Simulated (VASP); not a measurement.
Output of a VASP run:

File OSZICAR:
```
       N       E                     dE             d eps       ncg     rms          rms(c)
DAV:   1     0.162774547966E+03    0.16277E+03   -0.13193E+04  2400   0.119E+03
DAV:   2    -0.162852202697E+02   -0.17906E+03   -0.16936E+03  2816   0.264E+02
DAV:   3    -0.260896292652E+02   -0.98044E+01   -0.95966E+01  2912   0.613E+01
DAV:   4    -0.263063753216E+02   -0.21675E+00   -0.21629E+00  2808   0.978E+00
DAV:   5    -0.263124503789E+02   -0.60751E-02   -0.60716E-02  2920   0.154E+00    0.240E+01
DAV:   6    -0.252894001350E+02    0.10231E+01   -0.42198E+00  2552   0.174E+01    0.124E+01
DAV:   7    -0.251768379339E+02    0.11256E+00   -0.34586E-01  2600   0.528E+00    0.626E+00
DAV:   8    -0.251516125259E+02    0.25225E-01   -0.46146E-02  2856   0.149E+00    0.198E+00
DAV:   9    -0.251489553347E+02    0.26572E-02   -0.59443E-03  2704   0.704E-01    0.389E-01
DAV:  10    -0.251488677836E+02    0.87551E-04   -0.21613E-03  2640   0.311E-01    0.180E-01
DAV:  11    -0.251488594451E+02    0.83385E-05   -0.19292E-04  2768   0.113E-01    0.466E-02
DAV:  12    -0.251488484831E+02    0.10962E-04   -0.27163E-05  2696   0.310E-02    0.244E-02
DAV:  13    -0.251488473613E+02    0.11218E-05   -0.38187E-06  2752   0.120E-02    0.114E-02
DAV:  14    -0.251488472096E+02    0.15166E-06   -0.34135E-06  2608   0.122E-02
   1 F= -.25148847E+02 E0= -.25148847E+02  d E =-.205812E-09  mag=     0.0000     0.0000     0.0000
       N       E                     dE             ncg
       N       E                     dE             ncg
```

OUTCAR:
```
------------------------ aborting loop because EDIFF is reached ----------------------------------------
  FORCE on cell =-STRESS in cart. coord.  units (eV):
  Direction    XX          YY          ZZ          XY          YZ          ZX
  --------------------------------------------------------------------------------------
  Total        0.0457503      0.0457503      0.1242068      0.0000000      0.0000000      0.0000000
  in kB        1.0005508      1.0005508      2.7163820      0.0000000      0.0000000      0.0000000
  external PRESSURE =       1.5724946 kB  Pullay stress =       0.0000000 kB
  volume of cell :       73.26
      direct lattice vectors                 reciprocal lattice vectors
     3.475184926  0.000000000  0.000000000     0.287754471  0.000000000  0.000000000
     0.000000000  3.475184926  0.000000000     0.000000000  0.287754471  0.000000000
     0.000000000  0.000000000  6.066097235     0.000000000  0.000000000  0.164850638
 POSITION                                       TOTAL-FORCE (eV/Angst)
 -----------------------------------------------------------------------------------
      1.73759      0.00000      3.03305        -0.000000      0.000000      0.000000
      0.00000      1.73759      0.00000        -0.000000      0.000000      0.000000
      0.00000      0.00000      4.54957        -0.000000     -0.000000      0.000000
      0.00000      0.00000      1.51652         0.000000     -0.000000     -0.000000
 -----------------------------------------------------------------------------------
    total drift:                                0.000000      0.000000     -0.000000
  FREE ENERGIE OF THE ION-ELECTRON SYSTEM (eV)
  ---------------------------------------------------
  free  energy   TOTEN  =       -25.1488472096 eV

  energy  without entropy=      -25.1488472094  energy(sigma->0) =      -25.14884721

 Ion:    1  E_soc:     -0.6729175

 Ion:    2  E_soc:     -0.6729167

 Ion:    3  E_soc:     -0.0007619

 Ion:    4  E_soc:     -0.0007619
```
(Selected blocks of OUTCAR.)

### POSCAR
```
PtS
1
    3.4751849262     0.0000000000     0.0000000000
   -0.0000000000     3.4751849262     0.0000000000
    0.0000000000     0.0000000000     6.0660972352
Pt S
2 2
Direct
  0.5000000000   0.0000000000   0.5000000000
  0.0000000000   0.5000000000   0.0000000000
  0.0000000000   0.0000000000   0.7500000000
  0.0000000000   0.0000000000   0.2500000000
```

Write an INCAR and KPOINTS that could have produced this output.

One answer among several that fit: the input of the run itself, PBEsol GGA with spin-orbit coupling, plane waves, VASP's PBE PAW potentials (set 64).

### INCAR
```
! general
SYSTEM     = PtS
PREC       = Accurate
ENCUT      = 400
LREAL      = .False.
LASPH      = .True.

! electronic loop
EDIFF      = 1E-6
NELM       = 100
ALGO       = Normal
LMAXMIX    = 6

! smearing
ISMEAR     = 0
SIGMA      = 0.05

! functional
GGA        = PS
GGA_COMPAT = .False.

! spin
MAGMOM     = 0 0 0 0 0 0 0 0 0 0 0 0
LSORBIT    = .True.

! output
LWAVE      = .False.
LCHARG     = .False.
```

### KPOINTS
```
Automatic mesh
0
Gamma
  6 6 4
```

File KPOINTS_OPT:
```
k-points along high-symmetry lines
5
Line-mode
Reciprocal
  0.000000   0.000000   0.000000 ! GAMMA
  0.000000   0.500000   0.000000 ! X

  0.000000   0.500000   0.000000 ! X
  0.500000   0.500000   0.000000 ! M

  0.500000   0.500000   0.000000 ! M
  0.000000   0.000000   0.000000 ! GAMMA

  0.000000   0.000000   0.000000 ! GAMMA
  0.000000   0.000000   0.500000 ! Z

  0.000000   0.000000   0.500000 ! Z
  0.000000   0.500000   0.500000 ! R

  0.000000   0.500000   0.500000 ! R
  0.500000   0.500000   0.500000 ! A

  0.500000   0.500000   0.500000 ! A
  0.000000   0.000000   0.500000 ! Z

  0.000000   0.500000   0.000000 ! X
  0.000000   0.500000   0.500000 ! R

  0.500000   0.500000   0.000000 ! M
  0.500000   0.500000   0.500000 ! A
```

POTCAR, in this order: Pt S (PBE.64 set). Program: vasp_ncl.

The structure comes from a computed database's PtS entry (P4_2/mmc), a phase known from measurement. It was relaxed first.
